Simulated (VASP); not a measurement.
These are PBEsol GGA, VASP's PBE PAW potentials (set 64) (plane waves; VASP 6.6.1) values and carry that method's errors.

Input for VASP

File POSCAR:
```
Sr
2.9566340
  0.0000000000   0.9999999225   0.9999999225
  0.9999999225   0.0000000000   0.9999999225
  0.9999999225   0.9999999225   0.0000000000
Sr
1
Direct
  0.0000000000   1.0000000000   0.0000000000
```

### INCAR
```
! general
SYSTEM =Sr
PREC   =Accurate
ENCUT  =520
LREAL  =.False.
LASPH  =.True.   ! aspherical one-centre terms
ICHARG =11   ! fixed density

! electronic loop
EDIFF  =1E-7   ! SCF stop (eV)
NELM   =100
ALGO   =Normal
LMAXMIX=4   ! l cut-off of mixed one-centre charges

! smearing
ISMEAR =0   ! Gaussian
SIGMA  =0.05   ! width (eV)

! functional
GGA    =PS   ! PBEsol

! output
LWAVE  =.False.
LCHARG =.False.
LORBIT =11   ! lm-projected
```

KPOINTS:
```
k-points along high-symmetry lines
15
Line-mode
Reciprocal
  0.000000   0.000000   0.000000 ! GAMMA
  0.500000   0.000000   0.500000 ! X

  0.500000   0.000000   0.500000 ! X
  0.625000   0.250000   0.625000 ! U

  0.375000   0.375000   0.750000 ! K
  0.000000   0.000000   0.000000 ! GAMMA

  0.000000   0.000000   0.000000 ! GAMMA
  0.500000   0.500000   0.500000 ! L

  0.500000   0.500000   0.500000 ! L
  0.500000   0.250000   0.750000 ! W

  0.500000   0.250000   0.750000 ! W
  0.500000   0.000000   0.500000 ! X
```

POTCAR, in this order: Sr_sv (PBE.64 set). Program: vasp_std. Read from the step before: CHGCAR.

Output of the run:

### OUTCAR
```
 ion  position               nearest neighbor table
   1  0.000  0.000  0.000-
  LATTYP: Found a face centered cubic cell.
 ALAT       =     5.9132675418
 Subroutine PRICEL returns:
 Original cell was already a primitive cell.
 Subroutine GETGRP returns: Found 48 space group operations
The static configuration has the point symmetry O_h .
The dynamic configuration has the point symmetry O_h .
 Subroutine INISYM returns: Found 48 space group operations
   k-points           NKPTS =     90   k-points in BZ     NKDIM =     90   number of bands    NBANDS=      9
   number of dos      NEDOS =    301   number of ions     NIONS =      1
   total plane-waves  NPLWV =  32768
   dimension x,y,z NGX =    32 NGY =   32 NGZ =   32
   dimension x,y,z NGXF=    64 NGYF=   64 NGZF=   64
   ions per type =               1
   PREC   = accura    normal or accurate (medium, high low for compatibility)
   ISTART =      0    job   : 0-new  1-cont  2-samecut
   ICHARG =     11    charge: 1-file 2-atom 10-const
   ISPIN  =      1    spin polarized calculation?
   LNONCOLLINEAR =      F non collinear calculations
   LSORBIT =      F    spin-orbit coupling
   INIWAV =      1    electr: 0-lowe 1-rand  2-diag
   ENCUT  =  520.0 eV  38.22 Ry    6.18 a.u.   7.77  7.77  7.77*2*pi/ulx,y,z
   NELM   =    100;   NELMIN=  2; NELMDL= -5     # of ELM steps
...
```

### OSZICAR
```
       N       E                     dE             d eps       ncg     rms          rms(c)
DAV:   1     0.384051365141E+02    0.38405E+02   -0.49488E+03  1620   0.963E+02
DAV:   2    -0.590281039496E+00   -0.38995E+02   -0.38514E+02  1813   0.167E+02
DAV:   3    -0.204446935814E+01   -0.14542E+01   -0.14371E+01  2444   0.277E+01
DAV:   4    -0.209022314746E+01   -0.45754E-01   -0.45722E-01  2404   0.423E+00
DAV:   5    -0.209099735167E+01   -0.77420E-03   -0.77405E-03  2560   0.324E-01
DAV:   6    -0.209099940703E+01   -0.20554E-05   -0.20553E-05  2372   0.181E-02
DAV:   7    -0.209099941463E+01   -0.75977E-08   -0.74632E-08  2471   0.120E-03
   1 F= -.20909994E+01 E0= -.20893877E+01  d E =-.322337E-02
```

### OUTCAR
```
 val. band max:        1.7528706532   @ k =   0.5000   0.3571   0.6429

 cond. band min:       1.7680088823   @ k =   0.5000   0.3750   0.6250



 k-point     1 :       0.0000    0.0000    0.0000
  band No.  band energies     occupation
      1     -34.7055      2.00000
      2     -16.5947      2.00000
      3     -16.5947      2.00000
      4     -16.5947      2.00000
      5      -2.0450      2.00000
      6       4.1074      0.00000
      7       4.1074      0.00000
      8       4.1074      0.00000
      9       5.6849      0.00000

 k-point     2 :       0.0357    0.0000    0.0357
  band No.  band energies     occupation
      1     -34.7052      2.00000
      2     -16.5978      2.00000
      3     -16.5958      2.00000
      4     -16.5958      2.00000
      5      -2.0156      2.00000
      6       4.0606      0.00000
      7       4.1219      0.00000
      8       4.1219      0.00000
      9       5.6369      0.00000

 k-point     3 :       0.0714    0.0000    0.0714
  band No.  band energies     occupation
      1     -34.7042      2.00000
      2     -16.6071      2.00000
      3     -16.5991      2.00000
      4     -16.5991      2.00000
      5      -1.9280      2.00000
      6       3.9298      0.00000
      7       4.1656      0.00000
      8       4.1656      0.00000
      9       5.4721      0.00000

 k-point     4 :       0.1071    0.0000    0.1071
  band No.  band energies     occupation
      1     -34.7027      2.00000
      2     -16.6219      2.00000
      3     -16.6045      2.00000
      4     -16.6045      2.00000
      5      -1.7841      2.00000
      6       3.7379      0.00000
      7       4.2389      0.00000
      8       4.2389      0.00000
      9       5.2290      0.00000

 k-point     5 :       0.1429    0.0000    0.1429
  band No.  band energies     occupation
      1     -34.7007      2.00000
      2     -16.6414      2.00000
      3     -16.6116      2.00000
      4     -16.6116      2.00000
...
```

The density is held fixed in this step and the k-points lie only along lines, which don't sample the whole Brillouin zone, so its total energy and stress have no physical meaning.

The crystal is elemental Sr in the fcc structure, a metal. The two band edges printed above are only the nearest levels below and above the Fermi level at the sampled k-points, so the small step between them is no band gap. It was relaxed first, which changed the volume by -8 %.
